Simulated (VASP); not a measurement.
Method: PBE GGA, VASP's PBE PAW potentials (set 64) (plane waves; VASP).

VASP ran on this input.

**POSCAR**
```
Al in layer 5 of a Ge(100) film
31.3220
  0.2600686418   0.0000000000   0.0000000000
  0.0000000000   0.2600686418   0.0000000000
  0.0000000000   0.0000000000   1.0000000000
Ge Al H
43 1 16
direct
  0.0012250608   0.0008546382   0.2700025712
  0.2498682866   0.0009113048   0.3154990192
  0.2495600116   0.2499263055   0.3619637669
  0.9981606648   0.2500348641   0.4074713078
  0.0001816724   0.9987009232   0.4534621338
  0.2501306515   0.0034205661   0.4995536864
  0.0019791819   0.2500519923   0.5929897767
  0.9977484382   0.0003453764   0.6388899954
  0.2500395886   0.9995432949   0.6843432245
  0.2502719971   0.2500368328   0.7292021959
  0.0011939483   0.4991312796   0.2699704537
  0.2499355398   0.4989053650   0.3154352528
  0.2500512580   0.7498700417   0.3610956035
  0.9979067037   0.7500288773   0.4067416184
  0.0001755998   0.5013549797   0.4534676770
  0.2501133649   0.4972819172   0.4995385417
  0.2504987568   0.7504202303   0.5446390800
  0.0023956336   0.7502205017   0.5924156770
  0.9977723650   0.4997624117   0.6388617733
  0.2500168726   0.5004870380   0.6843524919
  0.2500152761   0.7500143204   0.7293822796
  0.4985854082   0.0008797728   0.2700220215
  0.7499239794   0.0005194521   0.3143916244
  0.7497834673   0.2498286033   0.3607469445
  0.5015224979   0.2500094505   0.4074358835
  0.4999548526   0.9987010739   0.4534737872
  0.7501234616   0.0010809641   0.5003127636
  0.7500515421   0.2500018435   0.5476371127
  0.4980361521   0.2499809825   0.5930032957
  0.5023681352   0.0003990959   0.6389043333
  0.7500639848   0.9966195016   0.6859240801
  0.7501575169   0.2501301957   0.7297411241
  0.4988359720   0.4991197225   0.2700138599
  0.7501577710   0.4994801568   0.3144190138
  0.7502800541   0.7500947679   0.3601052599
  0.5023357566   0.7499877815   0.4067337762
  0.4999197518   0.5013338370   0.4534709475
  0.7501026210   0.4988933110   0.5002806066
  0.7504340154   0.7499258264   0.5465993782
  0.4984935136   0.7500071766   0.5924690951
  0.5024606195   0.4996723311   0.6389536469
  0.7501547418   0.5034931746   0.6859461793
  0.7500484511   0.7500549582   0.7321631704
  0.2500257566   0.2503801814   0.5464483341
  0.0024451003   0.1507651466   0.2394996957
  0.0014642578   0.8489436703   0.2401562974
  0.4006477942   0.2500799393   0.7596276929
  0.0997129550   0.2499300151   0.7595843359
  0.0013823288   0.6510225571   0.2401309481
  0.0021089013   0.3492042050   0.2394712994
  0.4005432690   0.7500095211   0.7597200396
  0.0997079723   0.7501404191   0.7597697943
  0.4975030846   0.1507769069   0.2395031765
  0.4984544182   0.8489502598   0.2401823472
  0.9002996949   0.2501068069   0.7602435893
  0.5998023984   0.2500807968   0.7602098684
  0.4986384442   0.6510896537   0.2401850920
  0.4979327822   0.3492317795   0.2395166347
  0.9006518802   0.7500862888   0.7625126174
  0.5993268239   0.7501398127   0.7624892059
```

### INCAR
```
SYSTEM=Al in layer 5 of a Ge(100) film
PREC=Normal; ENCUT=450; LREAL=Auto
LASPH=.TRUE.; SYMPREC=1E-4
EDIFF=1E-6; NELM=100; NELMIN=4
ALGO=Normal; LMAXMIX=4
ISMEAR=0; SIGMA=0.05
GGA=PE
ISPIN=2; MAGMOM=60*0.0167; NUPDOWN=1
LWAVE=.FALSE.; LCHARG=.FALSE.; LORBIT=11
LVHAR=.TRUE.
DIPOL=0.5 0.5 0.5
LDIPOL=.TRUE.; IDIPOL=3
```

File KPOINTS:
```
Automatic mesh
0
Gamma
3 3 1
0 0 0
```

POTCAR, in this order: Ge Al H (PBE.64 set). Program: vasp_std. Read from the step before: WAVECAR.

The run wrote:

### OSZICAR
```
       N       E                     dE             d eps       ncg     rms          rms(c)
DAV:   1    -0.245303057695E+03   -0.24530E+03   -0.45070E-04  3370   0.879E-02    0.168E-02
DAV:   2    -0.245303118823E+03   -0.61128E-04   -0.20693E-03  3672   0.190E-01    0.256E-02
DAV:   3    -0.245302944811E+03    0.17401E-03   -0.59737E-04  3384   0.103E-01    0.206E-03
DAV:   4    -0.245302945219E+03   -0.40789E-06   -0.75859E-06  2792   0.483E-03
   1 F= -.24530295E+03 E0= -.24530021E+03  d E =-.546240E-02  mag=     1.0000
```

OUTCAR:
```
------------------------ aborting loop because EDIFF is reached ----------------------------------------
  FORCE on cell =-STRESS in cart. coord.  units (eV):
  Direction    XX          YY          ZZ          XY          YZ          ZX
  --------------------------------------------------------------------------------------
  Total        8.8061064      8.9340006     -0.4635480     -0.0109611     -0.0159164      0.0039883
  in kB        6.7884415      6.8870324     -0.3573394     -0.0084497     -0.0122696      0.0030745
  external PRESSURE =       4.4393782 kB  Pullay stress =       0.0000000 kB
  volume of cell :     2078.38
      direct lattice vectors                 reciprocal lattice vectors
     8.145870000  0.000000000  0.000000000     0.122761596  0.000000000  0.000000000
     0.000000000  8.145870000  0.000000000     0.000000000  0.122761596  0.000000000
     0.000000000  0.000000000 31.322000000     0.000000000  0.000000000  0.031926441
 POSITION                                       TOTAL-FORCE (eV/Angst)
 -----------------------------------------------------------------------------------
      0.00998      0.00696      8.45702        -0.000282      0.010900      0.002993
      2.03539      0.00742      9.88206        -0.004018      0.006068      0.005147
      2.03288      2.03587     11.33743         0.001947      0.002267     -0.003317
      8.13089      2.03675     12.76282        -0.007524     -0.003504      0.004125
      0.00148      8.13529     14.20334         0.006617      0.005342      0.012483
      2.03753      0.02786     15.64702        -0.007283      0.000627      0.003053
      0.01612      2.03689     18.57363         0.006194     -0.000373      0.001293
      8.12753      0.00281     20.01131         0.003570      0.009215      0.003970
      2.03679      8.14215     21.43500         0.003341     -0.000175      0.002057
      2.03868      2.03677     22.84007         0.000928     -0.001878      0.008139
      0.00973      4.06586      8.45601         0.000295      0.000827      0.002603
      2.03594      4.06402      9.88006        -0.000337     -0.008748      0.006363
      2.03689      6.10834     11.31024         0.002319     -0.000845      0.001872
      8.12882      6.10964     12.73996         0.001103      0.001548     -0.004976
      0.00143      4.08397     14.20351        -0.003839     -0.000475      0.005232
      2.03739      4.05079     15.64655        -0.000559      0.008750      0.008716
      2.04053      6.11283     17.05919         0.001673     -0.001035      0.009430
      0.01951      6.11120     18.55564        -0.004178     -0.004299      0.004001
      8.12772      4.07100     20.01043        -0.007007     -0.004530     -0.001606
      2.03660      4.07690     21.43529         0.001230      0.000839      0.001266
      2.03659      6.10952     22.84571         0.006870      0.002603     -0.016196
      4.06141      0.00717      8.45763        -0.000937     -0.011542     -0.004160
      6.10878      0.00423      9.84737         0.001483      0.003294     -0.001451
      6.10764      2.03507     11.29932         0.004519      0.009028     -0.005642
      4.08534      2.03654     12.76171         0.001012     -0.003334      0.001891
      4.07257      8.13529     14.20371        -0.004231     -0.004713     -0.000719
      6.11041      0.00881     15.67080        -0.001214     -0.000402      0.002072
      6.10982      2.03648     17.15309        -0.000686      0.001789     -0.015130
      4.05694      2.03631     18.57405        -0.005104      0.008940      0.003584
      4.09223      0.00325     20.01176         0.003694     -0.000031      0.003503
      6.10992      8.11833     21.48451         0.004024     -0.009952      0.009202
      6.11069      2.03753     22.85695         0.001855     -0.001579      0.002842
      4.06345      4.06576      8.45737        -0.004252     -0.001194      0.006138
      6.11069      4.06870      9.84823        -0.007222     -0.024789     -0.015241
      6.11168      6.11017     11.27922        -0.002415     -0.001632     -0.005026
      4.09196      6.10930     12.73972         0.006830      0.001584     -0.013103
      4.07228      4.08380     14.20362         0.001134     -0.004915      0.005861
      6.11024      4.06392     15.66979        -0.000746      0.001937      0.005666
      6.11294      6.10880     17.12059        -0.012153      0.004773     -0.003903
      4.06066      6.10946     18.55732        -0.002771     -0.000153      0.005902
      4.09298      4.07027     20.01331         0.000974     -0.001155     -0.003029
      6.11066      4.10139     21.48521         0.001588     -0.002806     -0.001494
      6.10980      6.10985     22.93281         0.000880      0.006199     -0.026823
      2.03668      2.03956     17.11585         0.000079      0.000751      0.000576
      0.01992      1.22811      7.50161         0.002654     -0.003642     -0.003996
      0.01193      6.91538      7.52218         0.008597      0.003172     -0.002954
      3.26362      2.03712     23.79306        -0.002083      0.000187      0.000635
      0.81225      2.03590     23.79170         0.005923      0.001043     -0.000465
      0.01126      5.30315      7.52138         0.009218      0.001339     -0.005264
      0.01718      2.84457      7.50072         0.003577      0.005329     -0.004098
      3.26277      6.10948     23.79595        -0.001320      0.000682     -0.000227
      0.81221      6.11055     23.79751        -0.004707      0.000030      0.003252
      4.05260      1.22821      7.50172        -0.002296     -0.005963     -0.001640
      4.06034      6.91544      7.52299        -0.009868      0.002772     -0.003177
      7.33372      2.03734     23.81235         0.006681      0.000502      0.011175
      4.88591      2.03713     23.81129         0.004262      0.001278      0.005234
      4.06184      5.30369      7.52308        -0.009989     -0.002927     -0.003513
      4.05610      2.84480      7.50214        -0.002707      0.002196     -0.007550
      7.33659      6.11011     23.88342         0.001249      0.000847      0.003581
      4.88204      6.11054     23.88269         0.003404     -0.000064      0.000845
 -----------------------------------------------------------------------------------
    total drift:                               -0.013032     -0.038928     -0.642791
  FREE ENERGIE OF THE ION-ELECTRON SYSTEM (eV)
  ---------------------------------------------------
  free  energy   TOTEN  =      -245.3029452192 eV

  energy  without entropy=     -245.2974828182  energy(sigma->0) =     -245.30021402

 total charge

# of ion       s       p       d       tot
------------------------------------------
    1        1.103   1.367   0.081   2.550
    2        1.122   1.236   0.053   2.411
    3        1.129   1.210   0.054   2.394
    4        1.133   1.204   0.054   2.390
    5        1.135   1.196   0.053   2.384
    6        1.139   1.231   0.048   2.418
    7        1.137   1.235   0.048   2.421
    8        1.130   1.204   0.054   2.388
    9        1.123   1.233   0.053   2.408
   10        1.102   1.365   0.081   2.547
   11        1.103   1.367   0.081   2.551
   12        1.122   1.235   0.053   2.410
   13        1.130   1.206   0.054   2.390
   14        1.134   1.204   0.054   2.391
   15        1.135   1.196   0.053   2.385
   16        1.139   1.231   0.048   2.418
   17        1.137   1.187   0.053   2.376
   18        1.134   1.194   0.052   2.381
   19        1.130   1.203   0.054   2.388
   20        1.123   1.233   0.053   2.408
   21        1.102   1.368   0.081   2.551
   22        1.103   1.367   0.081   2.550
   23        1.122   1.237   0.053   2.412
   24        1.129   1.210   0.054   2.393
...
```
(Selected blocks of OUTCAR.)

The cell is a thin slab with vacuum, built from Ge (diamond).
